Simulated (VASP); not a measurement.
OSZICAR of a VASP run on MnBr$_{2}$ (space group P-3m1):

File OSZICAR:
```
       N       E                     dE             d eps       ncg     rms          rms(c)
DAV:   1     0.171842270538E+03    0.17184E+03   -0.12547E+04  2136   0.109E+03
DAV:   2    -0.323988406695E+01   -0.17508E+03   -0.16868E+03  2021   0.287E+02
DAV:   3    -0.163558511732E+02   -0.13116E+02   -0.12938E+02  2084   0.820E+01
DAV:   4    -0.165781170943E+02   -0.22227E+00   -0.22190E+00  2040   0.116E+01
DAV:   5    -0.165812998471E+02   -0.31828E-02   -0.31820E-02  2101   0.150E+00    0.118E+01
DAV:   6    -0.158316382748E+02    0.74966E+00   -0.65348E+00  2101   0.272E+01    0.100E+01
DAV:   7    -0.158411145511E+02   -0.94763E-02   -0.52561E-01  1953   0.864E+00    0.583E+00
DAV:   8    -0.158332044725E+02    0.79101E-02   -0.46505E-02  2116   0.223E+00    0.272E+00
DAV:   9    -0.158276065767E+02    0.55979E-02   -0.13495E-02  2148   0.131E+00    0.296E-01
DAV:  10    -0.158280897146E+02   -0.48314E-03   -0.13111E-03  1935   0.242E-01    0.125E-01
DAV:  11    -0.158280751064E+02    0.14608E-04   -0.95235E-05  2047   0.747E-02    0.692E-02
DAV:  12    -0.158280661983E+02    0.89081E-05   -0.10960E-04  1920   0.613E-02    0.260E-02
DAV:  13    -0.158280666914E+02   -0.49309E-06   -0.11693E-05  1950   0.337E-02    0.127E-02
DAV:  14    -0.158280664613E+02    0.23013E-06   -0.18849E-06  2004   0.670E-03    0.537E-03
DAV:  15    -0.158280665395E+02   -0.78152E-07   -0.87110E-08  1980   0.220E-03    0.269E-03
DAV:  16    -0.158280665558E+02   -0.16300E-07   -0.60017E-08  1706   0.154E-03    0.417E-04
DAV:  17    -0.158280665581E+02   -0.23756E-08   -0.69780E-09  1044   0.546E-04
   1 F= -.15828067E+02 E0= -.15828067E+02  d E =-.158281E+02  mag=     5.0000
       N       E                     dE             d eps       ncg     rms          rms(c)
DAV:   1    -0.158280831517E+02   -0.16596E-04   -0.18124E-03  1824   0.198E-01    0.241E-02
DAV:   2    -0.158280897128E+02   -0.65611E-05   -0.74750E-05  2025   0.531E-02    0.117E-02
DAV:   3    -0.158280895758E+02    0.13694E-06   -0.72994E-07  1968   0.803E-03    0.645E-03
DAV:   4    -0.158280895291E+02    0.46670E-07   -0.88925E-08  2007   0.192E-03    0.456E-03
DAV:   5    -0.158280894965E+02    0.32601E-07   -0.14136E-07  1908   0.263E-03    0.128E-03
DAV:   6    -0.158280894976E+02   -0.10282E-08   -0.31284E-08  1879   0.102E-03
   2 F= -.15828089E+02 E0= -.15828089E+02  d E =-.229394E-04  mag=     5.0000
       N       E                     dE             d eps       ncg     rms          rms(c)
DAV:   1    -0.158280847397E+02    0.47569E-05   -0.61868E-03  1824   0.366E-01    0.447E-02
DAV:   2    -0.158281071672E+02   -0.22428E-04   -0.25542E-04  2025   0.981E-02    0.216E-02
DAV:   3    -0.158281066973E+02    0.46988E-06   -0.24838E-06  1968   0.148E-02    0.119E-02
DAV:   4    -0.158281065377E+02    0.15960E-06   -0.30456E-07  1998   0.356E-03    0.838E-03
DAV:   5    -0.158281064276E+02    0.11011E-06   -0.47895E-07  1899   0.483E-03    0.234E-03
DAV:   6    -0.158281064312E+02   -0.35952E-08   -0.10626E-07  1899   0.187E-03    0.771E-04
DAV:   7    -0.158281064313E+02   -0.50022E-10   -0.16301E-09   984   0.356E-04
   3 F= -.15828106E+02 E0= -.15828106E+02  d E =-.169337E-04  mag=     5.0000
```

Problem. Which electronic solver shows in the log?

Solution. It is blocked Davidson (ALGO = Normal, or the opening steps of other solvers). The INCAR had ALGO = Normal.

Problem. How was spin treated?

Solution. Collinear spin (ISPIN = 2): the summary line carries one mag value, 5.00 μB in the cell.

Problem. Can the final energy be trusted as converged?

Solution. The calculation finished and met its thresholds. It stopped with EDIFF = 1E-8, NELM = 100, NSW = 30 and EDIFFG = -0.001 after 3 ionic steps (LDA (Ceperley-Alder, Perdew-Zunger), plane waves, VASP's LDA PAW potentials (set 64)). The run has a spin-polarised start. The cell holds one Mn, so the order is ferromagnetic. Other spin orders were not tried in this run.

The structure comes from a computed database's MnBr2 entry (P-3m1); how it stands against other phases isn't given here. This run relaxes the ions in a fixed cell. Symmetry was kept, so distortions that lower it aren't found. The start is the result of an earlier pass.
